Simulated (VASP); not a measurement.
Relaxed, unreconstructed slabs of NaF (rock salt). Method: PBE GGA, VASP's PBE PAW potentials (set 64) (plane waves; VASP).

Slab and bulk use different k-meshes, so the surface energy is good to a few per cent at best.

**Question.** Order the faces (110) [20 atoms], (100) [8 atoms] by surface energy, lowest first.

**Answer.** (100) [8 atoms] (0.27 J/m²), (110) [20 atoms] (0.61 J/m²)

Runs of the series that failed, ran out of time, didn't relax or are held back are left out, and each face is given by its thickest slab.

The cell is a thin slab with vacuum, built from NaF (rock salt).
